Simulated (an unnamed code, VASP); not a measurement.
# TiC: VASP beside the unnamed code, part 2 of 2

Wanted: the spread between two codes on one cell, functional and k mesh. The cell is generated by rule, not measured, and may not be a known phase. The cell is taken from a series of runs on this material, whose earlier steps may have relaxed or scaled it; both programs get it as it stands.

VASP 6.6.1 and the unnamed code.

So far: Set-up; VASP: zone-centre phonons, PBEsol.

### 2. VASP: zone-centre phonons, PBEsol (continued)

Level of this step: PBEsol; plane waves and PAW (Ti_sv, C); invented cell (VASP).

Numbers of over 12 decimals in the logs are rounded to 6 here.

Parts of OUTCAR (step 2):

```text
ion  position               nearest neighbor table
   1  0.750  0.000  0.778-   3 2.10   4 2.10   3 2.10   4 2.10
   2  0.250  0.000  0.222-   3 2.10   4 2.10   3 2.10   4 2.10
   3  0.500  0.500  0.500-   1 2.10   2 2.10   1 2.10   2 2.10
   4  0.000  0.500  0.500-   1 2.10   2 2.10   1 2.10   2 2.10

  LATTYP: Found a simple orthorhombic cell.
 ALAT       =     2.6971463119
 B/A-ratio  =     1.0645615766
 C/A-ratio  =     1.9832917967

 Subroutine GETGRP returns: Found  8 space group operations
 (whereof  4 operations were pure point group operations)

The static configuration has the point symmetry C_2h.
 The point group associated with its full space group is D_2h.

 Found    280 irreducible k-points:

   k-points           NKPTS =    280   k-points in BZ     NKDIM =    280   number of bands    NBANDS=     22

   dimension x,y,z NGX =    48 NGY =   24 NGZ =   24
   dimension x,y,z NGXF=    96 NGYF=   48 NGZF=   48

   ENCUT  =  600.0 eV  44.10 Ry    6.64 a.u.  10.68  5.73  5.39*2*pi/ulx,y,z

   NELECT =      32.0000    total number of electrons

 k-points in reciprocal lattice and weights: Automatic mesh
   0.00000000  0.00000000  0.00000000       0.001
   0.12500000  0.00000000  0.00000000       0.001
   0.25000000  0.00000000  0.00000000       0.001
   0.37500000  0.00000000  0.00000000       0.001
   0.50000000  0.00000000  0.00000000       0.001
   0.00000000  0.08333333  0.00000000       0.001
   0.12500000  0.08333333  0.00000000       0.003
   0.25000000  0.08333333  0.00000000       0.003
   0.37500000  0.08333333  0.00000000       0.003
[...]
0.37500000  0.50000000  0.50000000       0.001
   0.50000000  0.50000000  0.50000000       0.001

 average (electrostatic) potential at core
       1 -70.7814       2 -70.7814       3 -44.9898       4 -44.9898

  Total        0.0323490      0.0495333     -0.0161324      0.0000000      0.0000000     -0.0000000
  in kB        1.2511233      1.9157411     -0.6239355      0.0000000      0.0000000     -0.0000000
  external PRESSURE =       0.8476430 kB  Pullay stress =       0.0000000 kB

  energy-cutoff  :      600.00
  volume of cell :       41.43
      direct lattice vectors                 reciprocal lattice vectors
     5.349228155  0.000000000  0.000000000     0.186942858  0.000000000  0.000000000
     0.000000000  2.871278330  0.000000000     0.000000000  0.348276929  0.000000000
     0.000000000  0.000000000  2.697146312     0.000000000  0.000000000  0.370762237

 POSITION                                       TOTAL-FORCE (eV/Angst)
 -----------------------------------------------------------------------------------
      4.01192      0.00000      2.09742        -0.000000     -0.000000      0.012192
      1.33731      0.00000      0.59972         0.000000      0.000000     -0.012192
      2.67461      1.43564      1.34857        -0.000000      0.000000      0.000000
      0.00000      1.43564      1.34857        -0.000000      0.000000      0.000000
 -----------------------------------------------------------------------------------
    total drift:                                0.000000     -0.000000     -0.000000

 Eigenvectors and eigenvalues of the dynamical matrix
 ----------------------------------------------------

   1 f  =   21.917601 THz   137.712350 2PiTHz  731.092482 cm-1    90.643874 meV
             X         Y         Z           dx          dy          dz
      4.011921  0.000000  2.097422    -0.000000    0.000000    0.154350
      1.337307  0.000000  0.599725    -0.000000    0.000000    0.154350
      2.674614  1.435639  1.348573    -0.617338   -0.000000   -0.308335
      0.000000  1.435639  1.348573     0.617338   -0.000000   -0.308335

   2 f  =   16.376473 THz   102.896417 2PiTHz  546.260353 cm-1    67.727621 meV
             X         Y         Z           dx          dy          dz
      4.011921  0.000000  2.097422    -0.000000    0.316925   -0.000000
      1.337307  0.000000  0.599725    -0.000000    0.316925    0.000000
      2.674614  1.435639  1.348573     0.000000   -0.632107    0.000000
      0.000000  1.435639  1.348573     0.000000   -0.632107    0.000000

   3 f  =   14.734554 THz    92.579935 2PiTHz  491.491827 cm-1    60.937193 meV
             X         Y         Z           dx          dy          dz
      4.011921  0.000000  2.097422     0.261676    0.000000    0.000000
      1.337307  0.000000  0.599725     0.261676    0.000000    0.000000
      2.674614  1.435639  1.348573    -0.522536   -0.000000   -0.398098
      0.000000  1.435639  1.348573    -0.522536    0.000000    0.398098

   4 f  =   14.564234 THz    91.509780 2PiTHz  485.810547 cm-1    60.232804 meV
             X         Y         Z           dx          dy          dz
      4.011921  0.000000  2.097422     0.000000   -0.000000    0.000000
      1.337307  0.000000  0.599725     0.000000   -0.000000   -0.000000
      2.674614  1.435639  1.348573    -0.000000    0.707107   -0.000000
      0.000000  1.435639  1.348573    -0.000000   -0.707107    0.000000

   5 f  =   12.568848 THz    78.972399 2PiTHz  419.251629 cm-1    51.980554 meV
             X         Y         Z           dx          dy          dz
      4.011921  0.000000  2.097422     0.707107    0.000000    0.000000
      1.337307  0.000000  0.599725    -0.707107   -0.000000   -0.000000
      2.674614  1.435639  1.348573    -0.000000   -0.000000    0.000000
      0.000000  1.435639  1.348573     0.000000   -0.000000    0.000000

   6 f  =   10.743438 THz    67.503011 2PiTHz  358.362513 cm-1    44.431269 meV
             X         Y         Z           dx          dy          dz
      4.011921  0.000000  2.097422    -0.000000   -0.000000   -0.276285
      1.337307  0.000000  0.599725     0.000000   -0.000000   -0.276285
      2.674614  1.435639  1.348573    -0.344810   -0.000000    0.552062
      0.000000  1.435639  1.348573     0.344810    0.000000    0.552062

   7 f  =    7.147092 THz    44.906505 2PiTHz  238.401333 cm-1    29.557985 meV
             X         Y         Z           dx          dy          dz
      4.011921  0.000000  2.097422    -0.000000   -0.000000   -0.707107
      1.337307  0.000000  0.599725    -0.000000    0.000000    0.707107
      2.674614  1.435639  1.348573    -0.000000    0.000000   -0.000000
      0.000000  1.435639  1.348573     0.000000    0.000000    0.000000

   8 f  =    5.494371 THz    34.522152 2PiTHz  183.272492 cm-1    22.722883 meV
             X         Y         Z           dx          dy          dz
      4.011921  0.000000  2.097422     0.000000   -0.707107    0.000000
      1.337307  0.000000  0.599725    -0.000000    0.707107   -0.000000
      2.674614  1.435639  1.348573     0.000000   -0.000000    0.000000
      0.000000  1.435639  1.348573     0.000000   -0.000000   -0.000000

   9 f  =    0.009197 THz     0.057786 2PiTHz    0.306776 cm-1     0.038035 meV
             X         Y         Z           dx          dy          dz
      4.011921  0.000000  2.097422     0.632823   -0.000000   -0.000000
      1.337307  0.000000  0.599725     0.632823   -0.000000   -0.000000
      2.674614  1.435639  1.348573     0.315486   -0.000000    0.001863
      0.000000  1.435639  1.348573     0.315486   -0.000000   -0.001863

  10 f/i=    0.003722 THz     0.023388 2PiTHz    0.124162 cm-1     0.015394 meV
             X         Y         Z           dx          dy          dz
      4.011921  0.000000  2.097422     0.000000   -0.000000    0.632331
      1.337307  0.000000  0.599725     0.000000   -0.000000    0.632331
      2.674614  1.435639  1.348573     0.000031   -0.000000    0.316477
      0.000000  1.435639  1.348573    -0.000031   -0.000000    0.316477

  11 f/i=    0.006849 THz     0.043037 2PiTHz    0.228474 cm-1     0.028327 meV
             X         Y         Z           dx          dy          dz
      4.011921  0.000000  2.097422    -0.000000   -0.632107   -0.000000
      1.337307  0.000000  0.599725    -0.000000   -0.632107   -0.000000
      2.674614  1.435639  1.348573    -0.000000   -0.316925   -0.000000
      0.000000  1.435639  1.348573    -0.000000   -0.316925   -0.000000

  12 f/i=    2.863779 THz    17.993654 2PiTHz   95.525385 cm-1    11.843633 meV
             X         Y         Z           dx          dy          dz
      4.011921  0.000000  2.097422     0.176241   -0.000000   -0.000000
      1.337307  0.000000  0.599725     0.176241   -0.000000   -0.000000
      2.674614  1.435639  1.348573    -0.356966   -0.000000    0.584393
      0.000000  1.435639  1.348573    -0.356966   -0.000000   -0.584393

 ELASTIC MODULI CONTR FROM IONIC RELAXATION (kBar)
 Direction    XX          YY          ZZ          XY          YZ          ZX
 --------------------------------------------------------------------------------
 XX        -312.9769   -432.7662   -485.5498      0.0000      0.0000      0.0000
 YY        -432.7662   -598.4041   -671.3901      0.0000      0.0000      0.0000
 ZZ        -485.5498   -671.3901   -753.2780      0.0000      0.0000      0.0000
 XY           0.0000      0.0000      0.0000      0.0000      0.0000      0.0000
 YZ           0.0000      0.0000      0.0000      0.0000   -863.4512     -0.0000
 ZX           0.0000      0.0000      0.0000      0.0000     -0.0000   -169.7714
 --------------------------------------------------------------------------------
```

Energies printed during the response cycles are not total energies of the cell. The PAW data sets were made with PBE, which is usual practice but a small mismatch for other functionals.

### 3. The unnamed code: zone-centre phonons, PBEsol

The unnamed code runs on its default PAW (the set named soft_2) files.

The same cell, functional, mesh and smearing now go to the unnamed code, which takes its cutoff from its data sets.

File input.yaml:

```yaml
crystal:
  lattice:
    - [5.3492281548, 0.0, 0.0]
    - [0.0, 2.8712783301, 0.0]
    - [0.0, 0.0, 2.6971463119]
  atoms:
    - { symbol: Ti, position: [0.75, 0.0, 0.7776447538] }
    - { symbol: Ti, position: [0.25, 0.0, 0.2223552462] }
    - { symbol: C, position: [0.5, 0.5, 0.5] }
    - { symbol: C, position: [0.0, 0.5, 0.5] }
kpoints:
  mp_grid: { grid: [8, 12, 14] }
hamiltonian:
  xc: pbesol
scf:
  occupations: { method: methfessel_paxton, width: 0.15 }
output:
  eigenvalues: true
phonons:
  method: dfpt
```

Command:

```bash
> dft run input.yaml --threads 4 --pin off --max-ram 7168MiB --backend cpu --events-out ev --progress --plain --runs-dir out
```

What it wrote:

```text
zone centre: on kpoints.mp_grid the ground state, and the responses unless they are solved on pairs of k-points, stand on 406 of the mesh's 1344 k-points, reduced under 2 symmetry operations, with k and −k counted as one. Each operation leaves every solved displacement unchanged or reverses it
Engine: dft, aarch64-unknown-linux-gnu
Pseudopotentials: kind: paw
Pseudopotential: Ti, paw, valence charge 12, recommended cutoff 420 eV (normal), Ti.paw
Pseudopotential: C, paw, valence charge 4, recommended cutoff 420 eV (normal), C.paw
Functional definition: PBEsol
  exchange = pbesol_x
  correlation = pbesol_c
Crystal: 4 atoms, lattice volume = 41.426 Å³
Basis set: ecut = 420 eV, 805 PW (Γ), exchange–correlation on 72×40×40 points (8 copies of the dense FFT grid, shifted against one another)
Bands: 20, of which v1, the nominal top of the filled ones, is band 16 counted from 1 (15 counted from 0)
Symmetry: 8 space group operations
k-points: 406 of 1344 (irreducible under 2 space group operations, time reversal used)
Non-local potential: Ti, projectors of the file, l = 0: 3, l = 1: 2, l = 2: 3, l = 3: 1
Non-local potential: C, projectors of the file, l = 0: 2, l = 1: 2, l = 2: 1
PAW form: soft (Blöchl's): semilocal exchange-correlation on the pseudo side does not see the compensation charge
PAW frozen core: Ti, regenerated for the run's functional, and the local potential with it (the file was generated under x = pbe(κ = 0.804, μ = 0.219515), c = pbe(β = 0.066725))
PAW frozen core: C, regenerated for the run's functional, and the local potential with it (the file was generated under x = pbe(κ = 0.804, μ = 0.219515), c = pbe(β = 0.066725))
PAW one-centre angular grid: Ti, 590 points (default); XC on 64 Gauss nodes
PAW one-centre angular grid: C, 110 points (default); XC on 64 Gauss nodes
Initial density: superposition of atomic densities (neutral atoms: chi_scale 0, normalization atom), corrected by the library's trained network
Initial wavefunctions: pseudopotential atomic-orbital guess
Functional: x = pbesol(κ = 0.804, μ = 0.123457), c = pbesol(β = 0.046)
SCF iter   1: F=—  HF=-5441.572524 eV  |F-HF|=—  |Δ(HF+E_count)|=         —  Δρ=1.47e-2  dr2=8.99e-2  ethr=1.77e-3  ⟨swp⟩=4.1  Hψ=31329  notcnv=0
preconditioner: auto → Kerker (q_TF=auto, 2.613 Å⁻¹)  [metal: Δε(μ)=0.013 eV  Ē_g=6.358 eV  σ=0.150 eV  W_gap=0.07  n_scr=16 (ndim 8)  ℏωp=23.1 eV  f_vac=0.000  D(μ)=0.76/eV (n_scr^D=2)]
SCF iter   2: F=—  HF=-5441.552502 eV  |F-HF|=—  |Δ(HF+E_count)|=   2.00e-2  S|Δr|=    0.00e0  Δρ=6.87e-3  dr2=1.85e-2  ethr=2.81e-4  ⟨swp⟩=1.0  Hψ=11368  notcnv=0
SCF iter   3: F=—  HF=-5441.546822 eV  |F-HF|=—  |Δ(HF+E_count)|=   5.68e-3  S|Δr|=    0.00e0  Δρ=1.23e-3  dr2=7.32e-4  ethr=5.77e-5  ⟨swp⟩=2.2  Hψ=11891  notcnv=0
SCF iter   4: F=—  HF=-5441.546615 eV  |F-HF|=—  |Δ(HF+E_count)|=   2.07e-4  S|Δr|=    0.00e0  Δρ=3.82e-4  dr2=6.35e-5  ethr=2.29e-6  ⟨swp⟩=2.3  Hψ=11758  notcnv=0
SCF iter   5: F=—  HF=-5441.546599 eV  |F-HF|=—  |Δ(HF+E_count)|=   1.61e-5  S|Δr|=    0.00e0  Δρ=9.55e-5  dr2=2.85e-6  ethr=1.99e-7  ⟨swp⟩=2.2  Hψ=11674  notcnv=0
SCF iter   6: F=—  HF=-5441.546599 eV  |F-HF|=—  |Δ(HF+E_count)|=   1.32e-7  S|Δr|=    0.00e0  Δρ=1.53e-5  dr2=1.03e-7  ethr=8.91e-9  ⟨swp⟩=2.0  Hψ=10990  notcnv=0
SCF iter   7: F=—  HF=-5441.546599 eV  |F-HF|=—  |Δ(HF+E_count)|=   7.11e-9  S|Δr|=    0.00e0  Δρ=3.53e-6  dr2=3.95e-9  ethr=3.22e-10  ⟨swp⟩=2.0  Hψ=11332  notcnv=0
SCF iter   8: F=—  HF=-5441.546599 eV  |F-HF|=—  |Δ(HF+E_count)|=  6.49e-10  S|Δr|=    0.00e0  Δρ=8.66e-7  dr2=2.91e-10  ethr=1.23e-11  ⟨swp⟩=2.0  Hψ=13145  notcnv=0
SCF iter   9: F=—  HF=-5441.546599 eV  |F-HF|=—  |Δ(HF+E_count)|=  3.46e-11  S|Δr|=    0.00e0  Δρ=2.00e-7  dr2=1.66e-11  ethr=1.00e-12  ⟨swp⟩=2.8  Hψ=13807  notcnv=0
SCF iter  10: F=-5441.546599 eV  HF=-5441.546599 eV  |F-HF|=0.00e0  |Δ(HF+E_count)|=  3.64e-12  S|Δr|=    0.00e0  Δρ=4.15e-8  dr2=6.63e-13  ethr=1.00e-12  ⟨swp⟩=4.2  Hψ=29691  notcnv=0
the search or the solves at the SCF's close seem to have found levels that the self-consistency loop had missed (the run counts 1). By its estimate they hold under 1e-12 electrons; where the run keeps them, the occupations were computed again with them
SCF 1 converged in 10 iterations: F = -5441.546599 eV  dr2 = 6.63e-13
  greatest PAW one-centre occupation: 0.999 electrons in one spin orbital (limit 2), on the Ti atom at site 1 (counted from 0), in its partial waves of l = 0
DFPT response loops at Γ: preconditioner auto → Kerker (q_TF=auto, 2.613 Å⁻¹) (partly filled bands, converged f_vac=0.000); β = 1.00, the filter's whole step (`scf.mixing.beta` (0.50) is not read by the response loops under this deck's `scf.mixing.preconditioner`; to damp them name `kerker` or `kerker_dos`, under which they read `scf.mixing.beta`, and type it under 1.00, their step now; both keys bind the ground state too); Broyden in place of MSR1
SCF converged after 10 iterations
Stability not checked: this state was not tested for a lower state beside it, because cold or Methfessel-Paxton smearing, or corrected tetrahedra, fill the levels in a way that the test cannot read (fill_not_monotonic; see scf.lower_state_search)
Free energy (F): -5441.546599 eV
Harris-Foulkes:  -5441.546599 eV  (|F-HF|=0.00e0)
Internal energy: -5441.547399 eV  (E = F + TS)
E sigma→0 (E₀):  -5441.546799 eV
Entropy (-TS):   0.000800 eV (0.200 meV/atom)
Fermi energy:    14.800190 eV
Step filling:    the computed levels leave a gap of 0.0156 eV = 0.1 smearing widths at the electron count; against every level under it full and every level over it empty, smearing changes F+E_penalty+E_count by +0.291 meV and its σ→0 estimate by +0.092 meV
--- Per-component energies (eV) ---
  E_band       = -222.072812
  E_kinetic    = 724.246549
  E_local      = -1612.384634  (includes V_loc(G=0)·N_el)
  E_nonlocal   = 70.625720
  E_hartree    = 656.878562
  E_xc         = -291.696065
  E_vxc        = -365.574870  (∫ρ·V_xc dr)
  E_paw        = -2234.193617  (= ΣΔE_a)
  E_vpaw       = -352.742930  (= ΣTr[D̂ρ^β])
  E_aug_tail   = 0.000240  (compensation charges beyond the density's cutoff)
  E_ewald      = -2755.345124
  E_core_change = 0.320970  (= ΣΔE_core)
  E_smearing   = 0.000800  (= −TS)
  E_closure    = 0.000000  (closes the sum)
  Σ components = -5441.546599   (vs F -5441.546599, Δ=0.00e0)
--- Band table (eV; the first three rows and the last of 406) ---
  k-point 0: bands = [... 12 lower, 12.1117, 13.0172, 14.3367, 14.6882, 15.7355, 16.1059, 17.0358, 17.3470]
  k-point 1: bands = [... 12 lower, 12.1649, 13.0879, 14.4567, 14.6102, 15.2597, 15.7770, 17.3311, 17.6617]
  k-point 2: bands = [... 12 lower, 12.3204, 13.2763, 14.1430, 14.4013, 14.8127, 15.6295, 17.2794, 17.4475]
  k-point 405: bands = [... 12 lower, 10.8043, 10.8043, 11.9721, 11.9721, 16.2654, 16.2654, 18.1292, 18.1292]
--- Phonons (Γ-DFPT): 6 representative perturbations + reference, on 406 of 1344 k-points (Σ response iterations 18) ---
  k mesh reduced under 2 symmetry operations, with k and −k counted as one. Each operation leaves every solved displacement unchanged or reverses it
  ASR residual: 1.042e-5 → 0.000e0 eV/Å²; symmetrization residual: 4.226e-7 eV/Å²
  ASR residual per site (eV/Å²): 1.04e-5 1.04e-5 3.95e-6 3.95e-6
  Γ frequencies (cm⁻¹): -98.39 0.00 0.00 0.00 183.36 238.32 359.51 416.10 484.15 491.32 546.05 732.31
  non-analytic LO–TO correction: not included (Born effective charges unavailable; polar crystals: no LO–TO splitting at Γ)
```

The job ended after 58 s (4 threads of Arm Neoverse V1, shared host; peak memory 1.4 GiB).

In the SCF lines HF is the Harris–Foulkes energy and dr2 the Hartree energy of the density residual, in eV; the loop may stop once dr2 is under the threshold and the program's other checks hold. Hψ counts applications of the Hamiltonian.

### 4. Differences

Known differences besides the PAW data sets themselves: the cutoff is 420 eV in the unnamed code and 600 eV in VASP; the unnamed code makes its cores anew for this functional, VASP keeps those of its PBE data sets. Total energies have different zeros and are not compared.

Compared:

```
      quantity  unnamed  VASP  difference
 mode 1 (cm⁻¹)   -98.4  -95.5     +3.00 %
 mode 5 (cm⁻¹)   183.4  183.3     +0.05 %
 mode 6 (cm⁻¹)   238.3  238.4     -0.03 %
 mode 7 (cm⁻¹)   359.5  358.4     +0.32 %
 mode 8 (cm⁻¹)   416.1  419.3     -0.75 %
 mode 9 (cm⁻¹)   484.1  485.8     -0.34 %
mode 10 (cm⁻¹)   491.3  491.5     -0.03 %
mode 11 (cm⁻¹)   546.0  546.3     -0.04 %
mode 12 (cm⁻¹)   732.3  731.1     +0.17 %
```

### 5. Outcome

| Quantity | Value |
| --- | --- |
| difference in mode 1 (zone-centre phonons, PBEsol) | 3.0 % |

**Reading.** The difference in mode 1 is 3.0 % (zone-centre phonons, PBEsol), at about the 3 % picked in this series as the mark of a large difference. How closely two codes agree says nothing of how well the functional describes the real material.

[Lines on the potential files, build, host, timing and source positions are cut from VASP's logs without a mark.]

[Logs are printed without paths, hosts, clocks, repeated set-up lines and the standing remarks that a program may print on its own settings, such as how far it seeks lower states.]

[Hosts, paths, dates, database ids (printed as entryN), source tags and the programs' standing remarks are cut or masked in the printed files.]
